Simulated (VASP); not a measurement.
# LaBi (I-4m2) in VASP: single point with HSE06

Aim: the single point of LaBi with HSE06.

Everything below comes from runs of VASP 6.6.1. Logs are shortened: lines on timing, memory, paths and dates and some standing lists are left out, and cuts for length are marked.

**1. The cell of the first run**

Symmetry: I-4m2, No. 119, tetragonal system. The conventional cell has a = 5.094 Å, b = 5.094 Å, c = 7.710 Å, α = 90.00°, β = 90.00°, γ = 90.00°. Within 4.2 Å of La (site symmetry -4m2) lie 4 Bi at 3.19 Å. Within 4.2 Å of Bi (site symmetry -4m2) lie 4 La at 3.19 Å.

**2. Single point, HSE06 (epitaxial xy strain -2.5%)**

File POSCAR:

```
LaBi
1.0
    0.0000000000      3.6016702680      3.8548047713
    3.6016702680      0.0000000000      3.8548047713
    3.6016702680      3.6016702680      0.0000000000
La Bi
1 1
Direct
    0.0000000000      0.0000000000      0.0000000000
    0.2500000000      0.2500000000      0.2500000000
```

File INCAR.step1:

```
  ALGO = Normal
  EDIFF = 1E-5
  ENCUT = 520
  GGA = PE
  ISIF = 2
  ISMEAR = 0
  LASPH = True
  LCHARG = False
  LREAL = False
  LWAVE = True
  NBANDS = 20
  NELM = 100
  PREC = Accurate
  SIGMA = 0.01
```

File INCAR.step2:

```
  ALGO = Normal
  EDIFF = 1E-6
  ENCUT = 520
  GGA = PE
  HFSCREEN = 0.2079
  ISIF = 2
  ISMEAR = 0
  ISTART = 1
  LASPH = True
  LCHARG = False
  LHFCALC = True
  LREAL = False
  LWAVE = False
  NBANDS = 20
  NELM = 100
  PREC = Accurate
  PRECFOCK = Normal
  SIGMA = 0.01
```

File KPOINTS:

```
k-points
0
Gamma
  4 4 4
```

Potentials or basis: VASP PAW PBE potentials, release 64 (La, Bi_d).

The run is started by

```bash
> cat potpaw_PBE.64/La/POTCAR potpaw_PBE.64/Bi_d/POTCAR > POTCAR
> cp INCAR.step1 INCAR
> mpirun -np 1 vasp_std > vasp.out
> cp INCAR.step2 INCAR
> mpirun -np 1 vasp_std > vasp.out
```

OUTCAR:

```text
EDIFF = 1E-6
   ENCUT = 520
   GGA = PE
   HFSCREEN = 0.2079
   ISIF = 2
   ISMEAR = 0
   ISTART = 1
   LASPH = True
   LHFCALC = True
   LREAL = False
   NELM = 100
   PREC = Accurate
   PRECFOCK = Normal

 ion  position               nearest neighbor table
   1  0.000  0.000  0.000-   2 3.19   2 3.19   2 3.19   2 3.19
   2  0.250  0.250  0.250-   1 3.19   1 3.19   1 3.19   1 3.19

  LATTYP: Found a body centered tetragonal cell.
 ALAT       =     5.0935309402
 C/A-ratio  =     1.5136080713

  Lattice vectors:

 A1 = (  -3.6016702680,   0.0000000000,   3.8548047713)
 A2 = (   3.6016702680,   0.0000000000,   3.8548047713)
 A3 = (   0.0000000000,   3.6016702680,  -3.8548047713)

Analysis of symmetry for initial positions (statically):
=====================================================================
 Subroutine PRICEL returns:
 Original cell was already a primitive cell.

 Routine SETGRP: Setting up the symmetry group for a
 body centered tetragonal supercell.

 Subroutine GETGRP returns: Found  8 space group operations
 (whereof  8 operations were pure point group operations)
 out of a pool of 16 trial point group operations.

The static configuration has the point symmetry D_2d.

Analysis of symmetry for dynamics (positions and initial velocities):
=====================================================================
 Subroutine PRICEL returns:
 Original cell was already a primitive cell.

 Routine SETGRP: Setting up the symmetry group for a
 body centered tetragonal supercell.

 Subroutine GETGRP returns: Found  8 space group operations
 (whereof  8 operations were pure point group operations)
 out of a pool of 16 trial point group operations.

The dynamic configuration has the point symmetry D_2d.

 Subroutine INISYM returns: Found  8 space group operations
 (whereof  8 operations are pure point group operations),
 and found     1 'primitive' translations

----------------------------------------------------------------------------------------

                                     Primitive cell

  volume of cell :     100.0093

[... 75 lines left out ...]
   NELM   =    100;   NELMIN=  2; NELMDL=  0     # of ELM steps
   EDIFF  = 0.1E-05   stopping-criterion for ELM
   LREAL  =      F    real-space projection
   EDIFFG = 0.1E-04   stopping-criterion for IOM
   NSW    =      0    number of steps for IOM
   IBRION =     -1    ionic relax: 0-MD 1-quasi-New 2-CG
   NFREE  =      0    steps in history (QN), initial steepest desc. (CG)
   ISIF   =      2    stress and relaxation
   ISYM   =      3    0-nonsym 1-usesym 2-fastsym
   POTIM  = 0.5000    time-step for ionic-motion
   TEBEG  =    0.0;   TEEND  =   0.0 temperature during run
   PSTRESS=    0.0 pullay stress
   NELECT =      26.0000    total number of electrons
   NUPDOWN=      -1.0000    fix difference up-down
   EMIN   =  10.00;   EMAX   =-10.00  energy-range for DOS
   EFERMI =   0.00;   METHOD = LEGACY
   ISMEAR =     0;   SIGMA  =   0.01  broadening in eV -4-tet -1-fermi 0-gaus
   EFERMI_NEDOS =   21; number of points for ismear=-14 and -15
   IALGO  =     38    algorithm
   IMIX   =      1    mixing-type and parameters
     AMIX     =   0.40;   BMIX     =  1.00
     AMIX_MAG =   1.60;   BMIX_MAG =  1.00
  volume/ion in A,a.u.               =      50.00       337.45
  Fermi-wavevector in a.u.,A,eV,Ry     =   1.044847  1.974474 14.853539  1.091704
  Thomas-Fermi vector in A             =   2.179617
   LORBIT       =      0    0 simple, 1 ext, 2 COOP (PROOUT), +10 PAW based schemes
   GGA     = PE    functional components
   LHFCALC =     T    Hartree Fock is set to
   PRECFOCK=normal    Normal, Fast or Accurate (Low or Medium for compatibility)
   ENCUT4O =  -1.0   cutoff for four orbital integrals eV
   NKREDX  =     1    reduce k-point grid by
   NKREDY  =     1    reduce k-point grid by
   NKREDZ  =     1    reduce k-point grid by
   AEXX    =    0.2500 exact exchange contribution
   HFSCREEN=    0.2079 screening length (either q_TF or 0.3 A-1)
   HFSCREENC=   0.2079 screening length for correlation (either q_TF or 0.3 A-1)
   ENCUTFOCK=  -1.0 apply spherical cutoff to Coloumb kernel
   IVDW    =     0    specifies the selected vdW correction
   LEPSILON=     F    determine dielectric tensor
   LRPA    =     F    only Hartree local field effects (RPA)
 non-spin polarized calculation
 Gauss-broadening in eV      SIGMA  =   0.01
  energy-cutoff  :      520.00
  volume of cell :      100.01
 maximum number of plane-waves:      2719
  NGX = 30; NGY = 30; NGZ = 30

 number of electron      26.0000003 magnetization

 Free energy of the ion-electron system (eV)
  ---------------------------------------------------
  ext. energy  EPLUGINS =         0.00000000
  ---------------------------------------------------
  free energy    TOTEN  =       -11.05623579 eV

  energy without entropy =      -11.05623579  energy(sigma->0) =      -11.05623579

 E-fermi :   3.2983     XC(G=0):  -6.6197

 val. band max:        3.2279461835   @ k =   0.5000   0.5000   0.0000
 cond. band min:       4.7961592938   @ k =   0.5000   0.5000   0.0000
 fundamental gap:      1.5682131103
 Fermi energy:         3.2982841438

 k-point     1 :       0.0000    0.0000    0.0000
  band No.  band energies     occupation
      1     -32.2038      2.00000
      2     -19.5034      2.00000
      3     -19.5034      2.00000
      4     -19.4978      2.00000
      5     -19.4538      2.00000
      6     -19.4498      2.00000
[... 288 lines left out ...]
     19       7.5176      0.00000
     20       7.5388      0.00000

------------------------ aborting loop because EDIFF is reached ----------------------------------------

  FORCE on cell =-STRESS in cart. coord.  units (eV):
  Direction    XX          YY          ZZ          XY          YZ          ZX
  --------------------------------------------------------------------------------------
  -------------------------------------------------------------------------------------
  Total        0.0449080      0.0449080     -0.1390096      0.0000000      0.0000000      0.0000000
  in kB        0.7194392      0.7194392     -2.2269741      0.0000000      0.0000000      0.0000000
  external PRESSURE =      -0.2626986 kB  Pullay stress =       0.0000000 kB

 VOLUME and BASIS-vectors are now :
 -----------------------------------------------------------------------------
  energy-cutoff  :      520.00
  volume of cell :      100.01
      direct lattice vectors                 reciprocal lattice vectors
     0.000000000  3.601670268  3.854804771    -0.138824479  0.138824479  0.129708255
     3.601670268  0.000000000  3.854804771     0.138824479 -0.138824479  0.129708255
     3.601670268  3.601670268  0.000000000     0.138824479  0.138824479 -0.129708255

 POSITION                                       TOTAL-FORCE (eV/Angst)
 -----------------------------------------------------------------------------------
      0.00000      0.00000      0.00000         0.000000      0.000000      0.000000
      1.80084      1.80084      1.92740        -0.000000     -0.000000     -0.000000
 -----------------------------------------------------------------------------------
    total drift:                                0.000002      0.000014     -0.000005

  FREE ENERGIE OF THE ION-ELECTRON SYSTEM (eV)
  ---------------------------------------------------
  free  energy   TOTEN  =       -11.0562357932 eV

  energy  without entropy=      -11.0562357932  energy(sigma->0) =      -11.05623579
```

It took 66 min on 1 thread of Intel Xeon Platinum 8488C (Sapphire Rapids), shared host; peak memory 0.36 GiB.

What came out:

```yaml
Free_energy: -11.0562 eV
Pressure: 0.0 GPa
Band_gap_on_the_k_mesh: 1.57 eV, direct
```

Stress tensor (GPa, compression positive):
```
 0.07  0.00  0.00
 0.00  0.07  0.00
 0.00  0.00 -0.22
```

Levels at points of the mesh, in eV from the valence-band top:
```
           k point  band 11  band 12  band 13  band 14  band 15  band 16
(0.00, 0.00, 0.00)    -1.13    -1.03    -1.03     1.96     2.80     3.15
(0.50, 0.00, 0.00)    -1.51    -0.84    -0.61     2.94     3.17     3.31
(0.50, 0.50, 0.00)    -2.01     0.00     0.00     1.57     3.06     3.62
(0.50, 0.00, 0.50)    -1.91    -0.25    -0.12     1.74     3.08     3.65
```

Caveat: the cell differs from its parent crystal (epitaxial xy strain -2.5%); the PAW data sets were made with another functional, which shifts forces and pressure a little; spin-orbit coupling is left out, which moves the levels of the heavy elements.
